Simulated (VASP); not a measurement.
Computed with PBE GGA, VASP's PBE PAW potentials (set 64) (plane waves; VASP).

A VASP calculation is set up with these files.

### KPOINTS
```
Regular mesh
0
Monkhorst Pack
 2 2 1
0 0 0
```

File POSCAR:
```
Mo36H less a layer
1
    9.4542505158    -0.0000000000     0.0000000000
    4.7271252579     6.6851645685    -0.0000000000
    0.0000000000    -0.0000000000    20.6914616290
Mo H
27 1
Direct
  0.0000000000   0.0000000000   0.4461520000
  0.3333330000   0.0000000000   0.4461520000
  0.6666670000   0.0000000000   0.4461520000
  0.0000000000   0.3333330000   0.4461520000
  0.3333330000   0.3333330000   0.4461520000
  0.6666670000   0.3333330000   0.4461520000
  0.0000000000   0.6666670000   0.4461520000
  0.3333330000   0.6666670000   0.4461520000
  0.6666670000   0.6666670000   0.4461520000
 -0.1666670000   0.3333330000   0.5538480000
  0.1666670000   0.3333330000   0.5538480000
  0.5000000000   0.3333330000   0.5538480000
 -0.1666670000   0.6666670000   0.5538480000
  0.1666670000   0.6666670000   0.5538480000
  0.5000000000   0.6666670000   0.5538480000
 -0.1666670000   1.0000000000   0.5538480000
  0.1666670000   1.0000000000   0.5538480000
  0.5000000000   1.0000000000   0.5538480000
  0.0000000000   0.0000000000   0.6615440000
  0.3333330000   0.0000000000   0.6615440000
  0.6666670000   0.0000000000   0.6615440000
  0.0000000000   0.3333330000   0.6615440000
  0.3333330000   0.3333330000   0.6615440000
  0.6666670000   0.3333330000   0.6615440000
  0.0000000000   0.6666670000   0.6615440000
  0.3333330000   0.6666670000   0.6615440000
  0.6666670000   0.6666670000   0.6615440000
  0.4583330000   0.4166670000   0.7170020000
```

### INCAR
```
SYSTEM=Mo36H less a layer
PREC=Normal; ENCUT=400; LREAL=Auto
LASPH=T; ISYM=0
EDIFF=1E-5; NELM=100; NELMIN=4
ALGO=Fast; LMAXMIX=4
ISMEAR=1; SIGMA=0.1
GGA=PE
IBRION=2; NSW=60; ISIF=2
EDIFFG=-0.03
LWAVE=F; LCHARG=F
```

POTCAR, in this order: Mo H (PBE.64 set). Program: vasp_std.

Output

### OSZICAR
```
...
DAV:   1    -0.277051260896E+03   -0.18172E+00   -0.13142E+02   776   0.311E+01    0.272E+00
RMM:   2    -0.277063543014E+03   -0.12282E-01   -0.10425E+00   805   0.311E+00    0.197E+00
RMM:   3    -0.277074731088E+03   -0.11188E-01   -0.31917E-01  1010   0.116E+00    0.115E+00
RMM:   4    -0.277165101359E+03   -0.90370E-01   -0.44138E-01  1072   0.992E-01    0.146E+00
RMM:   5    -0.277073758917E+03    0.91342E-01   -0.16048E-01   908   0.724E-01    0.441E-01
RMM:   6    -0.277077251559E+03   -0.34926E-02   -0.72979E-02  1153   0.420E-01    0.250E-01
RMM:   7    -0.277077219227E+03    0.32333E-04   -0.13135E-02  1058   0.217E-01    0.145E-01
RMM:   8    -0.277076861189E+03    0.35804E-03   -0.28617E-03  1052   0.104E-01    0.899E-02
RMM:   9    -0.277076881716E+03   -0.20528E-04   -0.11265E-03  1044   0.652E-02    0.585E-02
RMM:  10    -0.277076842145E+03    0.39572E-04   -0.35747E-04   975   0.412E-02    0.224E-02
RMM:  11    -0.277076857691E+03   -0.15547E-04   -0.20697E-04   960   0.213E-02    0.150E-02
RMM:  12    -0.277076856371E+03    0.13207E-05   -0.33068E-05   511   0.122E-02
   3 F= -.27707686E+03 E0= -.27707973E+03  d E =-.557425E+00
       N       E                     dE             d eps       ncg     rms          rms(c)
DAV:   1    -0.277077137309E+03   -0.27962E-03   -0.21333E-01   912   0.125E+00    0.110E-01
RMM:   2    -0.277077171265E+03   -0.33956E-04   -0.14933E-03   822   0.116E-01    0.831E-02
RMM:   3    -0.277077263937E+03   -0.92672E-04   -0.78740E-04  1071   0.487E-02    0.635E-02
RMM:   4    -0.277077255153E+03    0.87834E-05   -0.71564E-04   981   0.426E-02    0.482E-02
RMM:   5    -0.277077206472E+03    0.48681E-04   -0.11106E-04   790   0.269E-02    0.147E-02
RMM:   6    -0.277077205438E+03    0.10343E-05   -0.37891E-05   526   0.128E-02
   4 F= -.27707721E+03 E0= -.27707981E+03  d E =-.557774E+00
       N       E                     dE             d eps       ncg     rms          rms(c)
DAV:   1    -0.277093125208E+03   -0.15919E-01   -0.42870E+00   782   0.581E+00    0.544E-01
RMM:   2    -0.277096809016E+03   -0.36838E-02   -0.70579E-02   888   0.690E-01    0.497E-01
RMM:   3    -0.277096460233E+03    0.34878E-03   -0.25956E-02  1025   0.316E-01    0.302E-01
RMM:   4    -0.277098915707E+03   -0.24555E-02   -0.25605E-02  1058   0.247E-01    0.297E-01
RMM:   5    -0.277095368543E+03    0.35472E-02   -0.68208E-03   860   0.183E-01    0.852E-02
RMM:   6    -0.277095618654E+03   -0.25011E-03   -0.42013E-03  1141   0.101E-01    0.496E-02
RMM:   7    -0.277095619814E+03   -0.11601E-05   -0.64499E-04  1034   0.502E-02    0.287E-02
RMM:   8    -0.277095608848E+03    0.10966E-04   -0.19590E-04   918   0.235E-02    0.126E-02
RMM:   9    -0.277095608235E+03    0.61364E-06   -0.43533E-05   545   0.134E-02
   5 F= -.27709561E+03 E0= -.27709818E+03  d E =-.184028E-01
       N       E                     dE             d eps       ncg     rms          rms(c)
DAV:   1    -0.277096215832E+03   -0.60698E-03   -0.21486E-01   864   0.130E+00    0.123E-01
RMM:   2    -0.277096407876E+03   -0.19204E-03   -0.38186E-03   896   0.158E-01    0.115E-01
RMM:   3    -0.277096372765E+03    0.35111E-04   -0.12531E-03  1014   0.720E-02    0.667E-02
RMM:   4    -0.277096552747E+03   -0.17998E-03   -0.14141E-03  1073   0.564E-02    0.727E-02
RMM:   5    -0.277096343247E+03    0.20950E-03   -0.44847E-04   874   0.431E-02    0.198E-02
RMM:   6    -0.277096357492E+03   -0.14245E-04   -0.23034E-04   944   0.238E-02    0.100E-02
RMM:   7    -0.277096357096E+03    0.39553E-06   -0.24974E-05   483   0.115E-02
   6 F= -.27709636E+03 E0= -.27709894E+03  d E =-.191517E-01
       N       E                     dE             d eps       ncg     rms          rms(c)
DAV:   1    -0.277102797103E+03   -0.64396E-02   -0.65680E-01   800   0.227E+00    0.208E-01
RMM:   2    -0.277103434211E+03   -0.63711E-03   -0.84489E-03   901   0.234E-01    0.150E-01
RMM:   3    -0.277103923551E+03   -0.48934E-03   -0.59684E-03  1106   0.126E-01    0.132E-01
RMM:   4    -0.277103461212E+03    0.46234E-03   -0.25043E-03   968   0.911E-02    0.651E-02
RMM:   5    -0.277103375127E+03    0.86085E-04   -0.79239E-04   998   0.600E-02    0.276E-02
RMM:   6    -0.277103383513E+03   -0.83865E-05   -0.23827E-04   979   0.273E-02    0.168E-02
RMM:   7    -0.277103379096E+03    0.44169E-05   -0.36344E-05   544   0.133E-02
   7 F= -.27710338E+03 E0= -.27710598E+03  d E =-.702200E-02
       N       E                     dE             d eps       ncg     rms          rms(c)
DAV:   1    -0.277105360186E+03   -0.19767E-02   -0.72168E-01   798   0.237E+00    0.222E-01
RMM:   2    -0.277106038517E+03   -0.67833E-03   -0.94218E-03   903   0.248E-01    0.156E-01
RMM:   3    -0.277106709366E+03   -0.67085E-03   -0.69927E-03  1109   0.135E-01    0.143E-01
RMM:   4    -0.277106141079E+03    0.56829E-03   -0.30879E-03   972   0.990E-02    0.696E-02
RMM:   5    -0.277106045432E+03    0.95647E-04   -0.96554E-04  1010   0.648E-02    0.305E-02
RMM:   6    -0.277106052990E+03   -0.75582E-05   -0.27187E-04  1007   0.295E-02    0.180E-02
RMM:   7    -0.277106048164E+03    0.48258E-05   -0.45611E-05   577   0.142E-02
   8 F= -.27710605E+03 E0= -.27710870E+03  d E =-.969107E-02
       N       E                     dE             d eps       ncg     rms          rms(c)
DAV:   1    -0.277108310756E+03   -0.22578E-02   -0.11068E+00   780   0.295E+00    0.170E-01
RMM:   2    -0.277109057858E+03   -0.74710E-03   -0.11515E-02   887   0.280E-01    0.140E-01
RMM:   3    -0.277109281858E+03   -0.22400E-03   -0.54612E-03  1106   0.130E-01    0.860E-02
RMM:   4    -0.277109285282E+03   -0.34237E-05   -0.15718E-03  1001   0.755E-02    0.346E-02
RMM:   5    -0.277109339736E+03   -0.54454E-04   -0.68041E-04  1132   0.419E-02    0.314E-02
RMM:   6    -0.277109308608E+03    0.31128E-04   -0.17744E-04   912   0.231E-02    0.138E-02
RMM:   7    -0.277109308329E+03    0.27908E-06   -0.40691E-05   546   0.127E-02
   9 F= -.27710931E+03 E0= -.27711212E+03  d E =-.326016E-02
       N       E                     dE             d eps       ncg     rms          rms(c)
DAV:   1    -0.277109603707E+03   -0.29510E-03   -0.20723E-01   832   0.127E+00    0.738E-02
RMM:   2    -0.277109759700E+03   -0.15599E-03   -0.23290E-03   900   0.124E-01    0.617E-02
RMM:   3    -0.277109810993E+03   -0.51293E-04   -0.11532E-03  1129   0.577E-02    0.379E-02
RMM:   4    -0.277109814314E+03   -0.33211E-05   -0.30829E-04   980   0.335E-02    0.167E-02
RMM:   5    -0.277109823505E+03   -0.91906E-05   -0.12545E-04   810   0.191E-02    0.133E-02
RMM:   6    -0.277109817166E+03    0.63386E-05   -0.25689E-05   493   0.106E-02
  10 F= -.27710982E+03 E0= -.27711269E+03  d E =-.376900E-02
       N       E                     dE             d eps       ncg     rms          rms(c)
DAV:   1    -0.277109838670E+03   -0.15166E-04   -0.28085E-02   912   0.469E-01    0.271E-02
RMM:   2    -0.277109862568E+03   -0.23898E-04   -0.32846E-04   896   0.459E-02    0.214E-02
RMM:   3    -0.277109873299E+03   -0.10730E-04   -0.16650E-04   895   0.220E-02    0.141E-02
RMM:   4    -0.277109875770E+03   -0.24710E-05   -0.48513E-05   589   0.133E-02
  11 F= -.27710988E+03 E0= -.27711278E+03  d E =-.382761E-02
       N       E                     dE             d eps       ncg     rms          rms(c)
DAV:   1    -0.277110309213E+03   -0.43591E-03   -0.48021E-01   778   0.194E+00    0.112E-01
RMM:   2    -0.277110635169E+03   -0.32596E-03   -0.48323E-03   897   0.180E-01    0.860E-02
RMM:   3    -0.277110881061E+03   -0.24589E-03   -0.30140E-03  1144   0.854E-02    0.748E-02
RMM:   4    -0.277110818880E+03    0.62181E-04   -0.11800E-03  1005   0.571E-02    0.472E-02
RMM:   5    -0.277110764006E+03    0.54874E-04   -0.36171E-04  1001   0.403E-02    0.213E-02
RMM:   6    -0.277110764717E+03   -0.71132E-06   -0.96802E-05   729   0.194E-02
  12 F= -.27711076E+03 E0= -.27711370E+03  d E =-.888948E-03
```

### OUTCAR
```
------------------------ aborting loop because EDIFF is reached ----------------------------------------
  FORCE on cell =-STRESS in cart. coord.  units (eV):
  Direction    XX          YY          ZZ          XY          YZ          ZX
  --------------------------------------------------------------------------------------
  Total      -26.1172890    -26.1132749     -0.2857784     -0.0197806      0.1122555      0.0337539
  in kB      -31.9969291    -31.9920113     -0.3501141     -0.0242336      0.1375270      0.0413527
  external PRESSURE =     -21.4463515 kB  Pullay stress =       0.0000000 kB
  volume of cell :     1307.77
      direct lattice vectors                 reciprocal lattice vectors
     9.454250516  0.000000000  0.000000000     0.105772530 -0.074792474  0.000000000
     4.727125258  6.685164569  0.000000000     0.000000000  0.149584949  0.000000000
     0.000000000  0.000000000 20.691461629     0.000000000  0.000000000  0.048329114
 POSITION                                       TOTAL-FORCE (eV/Angst)
 -----------------------------------------------------------------------------------
      4.72829      6.67949      9.32245         0.000761      0.004576     -0.003996
      7.87773      6.67978      9.32288         0.002318      0.006282     -0.004460
      6.30290      0.00091      9.32836         0.002093     -0.004606      0.002458
     11.03155      2.23139      9.32798        -0.000419      0.006771      0.015305
      4.73167      2.23414      9.32093        -0.000665     -0.009106      0.004168
      7.87589      2.23388      9.32044         0.004331     -0.008650      0.004621
     12.60608      4.45924      9.32542        -0.001030     -0.004451      0.000917
      6.30279      4.45572      9.32841        -0.004509     -0.004659     -0.012054
      9.45415      4.45911      9.32519         0.004398     -0.003928      0.004153
      9.45344      2.22718     11.44905         0.004262      0.003266     -0.000552
      3.15399      2.22720     11.44938        -0.002980      0.000319      0.001408
      6.30366      2.22943     11.46502         0.000198      0.005236     -0.010428
     11.02965      4.45569     11.46240        -0.001977     -0.019415      0.009042
      4.72743      4.45757     11.47057        -0.003182      0.000803     -0.000642
      7.87781      4.45770     11.47041         0.006654      0.002014     -0.000097
     12.60536      6.68429     11.46468         0.007354      0.007215      0.001426
      1.57555      0.00161     11.45612         0.002221      0.011410      0.006252
      9.45425      6.68478     11.46467        -0.002633     -0.005121      0.000011
      9.45212      0.01079     13.60409        -0.002120      0.006218      0.004618
      3.14963      0.01079     13.60444         0.000668      0.005284      0.003382
     11.03000      6.64654     13.58760        -0.000969     -0.017314      0.015634
      1.57645      2.21877     13.60766        -0.002031     -0.020065     -0.002541
      4.71347      2.21947     13.63011         0.013968      0.008137     -0.007178
      7.89338      2.22119     13.62975        -0.018501      0.005763     -0.011650
      3.14841      4.43789     13.60598        -0.001722      0.009075     -0.004468
      6.30115      4.47634     13.60852        -0.003418      0.004621     -0.000653
      9.45471      4.43848     13.60636        -0.002708      0.007340     -0.008720
      6.30343      2.83844     14.69490        -0.000361      0.002985     -0.005955
 -----------------------------------------------------------------------------------
    total drift:                               -0.030734      0.000720     -0.044306
  FREE ENERGIE OF THE ION-ELECTRON SYSTEM (eV)
  ---------------------------------------------------
  free  energy   TOTEN  =      -277.1107647172 eV

  energy  without entropy=     -277.1195622225  energy(sigma->0) =     -277.11369722

 reached required accuracy - stopping structural energy minimisation
```
(Selected blocks of OUTCAR.)

### CONTCAR
```
Mo36H less a layer
   1.00000000000000
     9.4542505158000001    0.0000000000000000    0.0000000000000000
     4.7271252579000000    6.6851645685000003    0.0000000000000000
     0.0000000000000000    0.0000000000000000   20.6914616289999991
  Mo              H
    27     1
Direct
     0.0005477892530091    0.9991507941150790    0.4505457305134016
     0.3336507712137463    0.9991941310950634    0.4505665726187095
     0.6666060760630739    0.0001355642955035    0.4508315472663806
     0.9999437413673495    0.3337830166266924    0.4508130852314443
     0.3333844943495116    0.3341933813802865    0.4504722838187053
     0.6659753689117147    0.3341542091491943    0.4504485118450304
     0.9998590890812955    0.6670356669212483    0.4506893085872503
     0.3334083407055708    0.6665080477838364    0.4508336934450008
     0.6664808409422794    0.6670161854905635    0.4506782695370132
     0.8333378580408991    0.3331528041450948    0.5533223176296808
     0.1670282565208701    0.3331551417465465    0.5533384440391484
     0.5000099892939874    0.3334885357842383    0.5540943214096943
     0.8333825262509059    0.6665039196297055    0.5539675677839618
     0.1666392762003301    0.6667860688857010    0.5543626343257084
     0.4998539180959959    0.6668041437208304    0.5543547804126774
     0.8333663315913599    0.9998689390350497    0.5540780232454199
     0.1665296158210582    0.0002406993062650    0.5536642113453154
     0.5000293075962186    0.9999418429869714    0.5540775067020385
     0.9989671097166544    0.0016145322277081    0.6574735441310835
     0.3323376570008992    0.0016136616556954    0.6574904081577825
     0.6695599702415226    0.9942229939347289    0.6566768458755511
     0.0007975715436891    0.3318940322841217    0.6576460309478203
     0.3325565422300659    0.3319985644101526    0.6587309106036681
     0.6687748213893885    0.3322565066916143    0.6587139352577714
     0.0010941775038507    0.6638422263971434    0.6575650215908537
     0.3316919292207116    0.6695927791305435    0.6576878757516749
     0.6680840074488582    0.6639299737392647    0.6575831956765583
     0.4544356224051864    0.4245886374311543    0.7101914222506494
```

The cell holds a wide vacuum, so values per volume refer to the whole cell.

The cell is a thin slab with vacuum, built from Mo (bcc): H adatom in a hollow site of the close-packed face.
